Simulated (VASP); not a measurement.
# AgCl in VASP: how settings move the PBE single point, part 2 of 2

The system is AgCl, a lower-symmetry cell derived from the zincblende prototype, a generated structure that needn't be the ground state.

VASP 6.6.1, plane waves, PAW; reference level PBE. Earlier steps stand in the parts before.

### Step 5. Altered input 3

File INCAR:

```
ENCUT = 520.000000
GGA = PE
PREC = Accurate
IBRION = -1
ISIF = 2
NBANDS = 16
NSW = 0
LASPH = .TRUE.
LCHARG = .FALSE.
LWAVE = .FALSE.
LREAL = .FALSE.
ALGO = Normal
ISMEAR = -5
SIGMA = 0.2
EDIFF = 1e-08
NELM = 56
```

File KPOINTS:

```
KPOINTS created by Atomic Simulation Environment
0
Gamma
8 8 8
0 0 0
```

File POSCAR:

```
Ag Cl
 1.0000000000000000
     0.0000000000000000    3.1204591353000000    2.9932461729000002
     3.1204591353000000    0.0000000000000000    2.9932461729000002
     3.1204591353000000    3.1204591353000000    0.0000000000000000
 Ag  Cl
   1   1
Cartesian
  0.0000000000000000  0.0000000000000000  0.0000000000000000
  1.5602295676499998  1.5602295676499998  1.4966230864500003
```

Run with:

```
mpirun -np 1 vasp_std
```

Printed to the terminal (iteration lines stand in OSZICAR):

```text
POSCAR found type information on POSCAR AgCl
 POSCAR found :  2 types and       2 ions
 LDA part: xc-table for (Slater+PW92), standard interpolation
 POSCAR, INCAR and KPOINTS ok, starting setup
 FFT: planning ... GRIDC
 FFT: planning ... GRID_SOFT
 FFT: planning ... GRID
 WAVECAR not read
 entering main loop
```

OSZICAR:

```text
N       E                     dE             d eps       ncg     rms          rms(c)
DAV:   1     0.999825064455E+02    0.99983E+02   -0.82130E+03  1920   0.968E+02
DAV:   2    -0.110861984216E+01   -0.10109E+03   -0.93964E+02  2296   0.210E+02
DAV:   3    -0.560712632513E+01   -0.44985E+01   -0.44866E+01  2408   0.466E+01
DAV:   4    -0.564686325150E+01   -0.39737E-01   -0.39732E-01  2528   0.470E+00
DAV:   5    -0.564755787095E+01   -0.69462E-03   -0.69461E-03  2344   0.621E-01    0.462E+00
DAV:   6    -0.544368512146E+01    0.20387E+00   -0.29670E-01  2536   0.658E+00    0.323E+00
DAV:   7    -0.543985154078E+01    0.38336E-02   -0.10375E-01  2176   0.212E+00    0.179E+00
DAV:   8    -0.543986993722E+01   -0.18396E-04   -0.67513E-03  2296   0.832E-01    0.225E-01
DAV:   9    -0.544004890391E+01   -0.17897E-03   -0.76949E-04  2448   0.388E-01    0.554E-02
DAV:  10    -0.544028546149E+01   -0.23656E-03   -0.32182E-04  2208   0.121E-01    0.440E-02
DAV:  11    -0.544030142236E+01   -0.15961E-04   -0.11345E-05  2560   0.247E-02    0.819E-03
DAV:  12    -0.544030359501E+01   -0.21726E-05   -0.19842E-06  2264   0.105E-02    0.447E-03
DAV:  13    -0.544030397893E+01   -0.38392E-06   -0.60179E-07  2448   0.685E-03    0.951E-04
DAV:  14    -0.544030402868E+01   -0.49751E-07   -0.22988E-08  2264   0.175E-03    0.628E-04
DAV:  15    -0.544030403641E+01   -0.77212E-08   -0.95409E-09  2088   0.693E-04
   1 F= -.54403040E+01 E0= -.54403040E+01  d E =0.000000E+00
```

OUTCAR, selected sections:

```text
k-points           NKPTS =     59   k-points in BZ     NKDIM =     59   number of bands    NBANDS=     16

   NELECT =      18.0000    total number of electrons

   dimension x,y,z NGX =    32 NGY =   32 NGZ =   36
   dimension x,y,z NGXF=    64 NGYF=   64 NGZF=   72

  energy-cutoff  :      520.00
  volume of cell :       58.29
      direct lattice vectors                 reciprocal lattice vectors
     0.000000000  3.120459135  2.993246173    -0.160232831  0.160232831  0.167042726
     3.120459135  0.000000000  2.993246173     0.160232831 -0.160232831  0.167042726
     3.120459135  3.120459135  0.000000000     0.160232831  0.160232831 -0.167042726

 k-points in reciprocal lattice and weights: KPOINTS created by Atomic Simulation Env
   0.00000000  0.00000000  0.00000000       0.002
   0.12500000  0.00000000  0.00000000       0.016
   0.25000000  0.00000000  0.00000000       0.016
   0.37500000  0.00000000  0.00000000       0.016
   0.50000000  0.00000000  0.00000000       0.008
   0.12500000  0.12500000  0.00000000       0.004
   0.25000000  0.12500000  0.00000000       0.016
   0.37500000  0.12500000  0.00000000       0.016
[... 51 more k-points ...]

 E-fermi :   1.0180

 k-point     1 :       0.0000    0.0000    0.0000
  band No.  band energies     occupation
      1     -13.4632      2.00000
      2      -2.6695      2.00000
      3      -2.6695      2.00000
      4      -2.6353      2.00000
      5      -0.9492      2.00000
      6      -0.9159      2.00000
      7       0.9236      2.00000
      8       0.9236      2.00000
      9       0.9710      2.00000
     10       2.2915      0.00000
     11       9.0922      0.00000
     12       9.0922      0.00000
     13       9.1233      0.00000
     14      13.2856      0.00000
     15      13.3657      0.00000
     16      13.7053      0.00000

 k-point     2 :       0.1250    0.0000    0.0000
  band No.  band energies     occupation
      1     -13.4428      2.00000
      2      -2.6967      2.00000
      3      -2.6462      2.00000
      4      -2.6127      2.00000
      5      -0.9501      2.00000
      6      -0.9212      2.00000
      7       0.5813      2.00000
      8       0.8615      2.00000
      9       0.8937      2.00000
     10       2.7592      0.00000
     11       8.6198      0.00000
     12       9.1988      0.00000
     13       9.2565      0.00000
     14      12.8155      0.00000
     15      13.0787      0.00000
     16      13.8999      0.00000

 k-point     3 :       0.2500    0.0000    0.0000
  band No.  band energies     occupation
      1     -13.3931      2.00000
      2      -2.7418      2.00000
      3      -2.5918      2.00000
      4      -2.5441      2.00000
      5      -0.9380      2.00000
      6      -0.9228      2.00000
      7      -0.0334      2.00000
      8       0.7022      2.00000
      9       0.7287      2.00000
     10       3.6346      0.00000
     11       7.9025      0.00000
     12       9.3450      0.00000
     13       9.5160      0.00000
     14      12.6440      0.00000
     15      12.7208      0.00000
     16      13.2938      0.00000

[... the tables of k-points 4 to 59 left out ...]

  Total       -0.5275008     -0.5275008     -0.4452256      0.0000000      0.0000000     -0.0000000
  in kB      -14.4985415    -14.4985415    -12.2371783      0.0000000      0.0000000     -0.0000000
  external PRESSURE =     -13.7447537 kB  Pullay stress =       0.0000000 kB

 POSITION                                       TOTAL-FORCE (eV/Angst)
 -----------------------------------------------------------------------------------
      0.00000      0.00000      0.00000        -0.000000     -0.000000      0.000000
      1.56023      1.56023      1.49662         0.000000      0.000000     -0.000000
 -----------------------------------------------------------------------------------
    total drift:                               -0.000001     -0.000001      0.000002

  FREE ENERGIE OF THE ION-ELECTRON SYSTEM (eV)
  ---------------------------------------------------
  free  energy   TOTEN  =        -5.4403040364 eV

  energy  without entropy=       -5.4403040364  energy(sigma->0) =       -5.44030404
```

It took 52 s on 1 MPI rank of Intel Xeon Platinum 8488C, shared host; peak memory 0.2 GiB.

Changed: ALGO = Normal, ISMEAR = -5, SIGMA = 0.2, EDIFF = 1e-08, NELM = 56. VASP runs to the end. Against the reference the energy moves by less than 0.1 meV/atom.

### Step 6. Altered input 4

File INCAR:

```
ENCUT = 520.000000
SIGMA = 0.020000
EDIFF = 1.00e-07
PREC = Accurate
IBRION = -1
ISIF = 2
ISMEAR = -1
NBANDS = 16
NSW = 0
LASPH = .TRUE.
LCHARG = .FALSE.
LWAVE = .FALSE.
LREAL = .FALSE.
NELM = 75
GGA = XX
```

File KPOINTS:

```
KPOINTS created by Atomic Simulation Environment
0
Gamma
8 8 8
0 0 0
```

File POSCAR:

```
Ag Cl
 1.0000000000000000
     0.0000000000000000    3.1204591353000000    2.9932461729000002
     3.1204591353000000    0.0000000000000000    2.9932461729000002
     3.1204591353000000    3.1204591353000000    0.0000000000000000
 Ag  Cl
   1   1
Cartesian
  0.0000000000000000  0.0000000000000000  0.0000000000000000
  1.5602295676499998  1.5602295676499998  1.4966230864500003
```

Run with:

```
mpirun -np 1 vasp_std
```

Printed to the terminal (iteration lines stand in OSZICAR):

```text
POSCAR found type information on POSCAR AgCl
 POSCAR found :  2 types and       2 ions
 -----------------------------------------------------------------------------
|                                                                             |
|     EEEEEEE  RRRRRR   RRRRRR   OOOOOOO  RRRRRR      ###     ###     ###     |
|     E        R     R  R     R  O     O  R     R     ###     ###     ###     |
|     E        R     R  R     R  O     O  R     R     ###     ###     ###     |
|     EEEEE    RRRRRR   RRRRRR   O     O  RRRRRR       #       #       #      |
|     E        R   R    R   R    O     O  R   R                               |
|     E        R    R   R    R   O     O  R    R      ###     ###     ###     |
|     EEEEEEE  R     R  R     R  OOOOOOO  R     R     ###     ###     ###     |
|                                                                             |
|     Error: One of the selected functionals does not exist.                  |
|                                                                             |
|       ---->  I REFUSE TO CONTINUE WITH THIS SICK JOB ... BYE!!! <----       |
|                                                                             |
 -----------------------------------------------------------------------------

1
```

Wall time 0.8 s (1 MPI rank of Intel Xeon Platinum 8488C, shared host).

Changed: GGA = XX. VASP stops before the first electronic step. Its message: «Error: One of the selected functionals does not exist. ---->  I REFUSE TO CONTINUE WITH THIS SICK JOB ... BYE!!! <----
»

The word after GGA names no functional that VASP knows.

Remedy: use a listed word, such as PE or PS.

### Step 7. Side by side

The summary covers parts 1 to 2.

| run | changed | ending | energy change (meV/atom) | pressure (GPa) | gap on the mesh (eV; negative: overlap) | electronic steps | time | usable |
| --- | --- | --- | --- | --- | --- | --- | --- | --- |
| ref. | – | converged | 0 | -1.4 | 1.32 | 14 | 52 s | yes |
| 1 | ISMEAR = -4, SIGMA = 0.01 | converged | 0.0 | -1.4 | 1.32 | 14 | 51 s | yes |
| 2 | IMIX = 1, AMIX = 0.2, NELM = 87 | converged | 0.0 | -1.4 | 1.32 | 42 | 2.4 min | yes |
| 3 | ALGO = Normal, ISMEAR = -5, SIGMA = 0.2, EDIFF = 1e-08, NELM = 56 | converged | 0.0 | -1.4 | 1.32 | 15 | 52 s | yes |
| 4 | GGA = XX | refused | – | – | – | – | 0.8 s | no |

**Reading.** Of 4 altered inputs, 1 gave no result, 3 gave usable results.
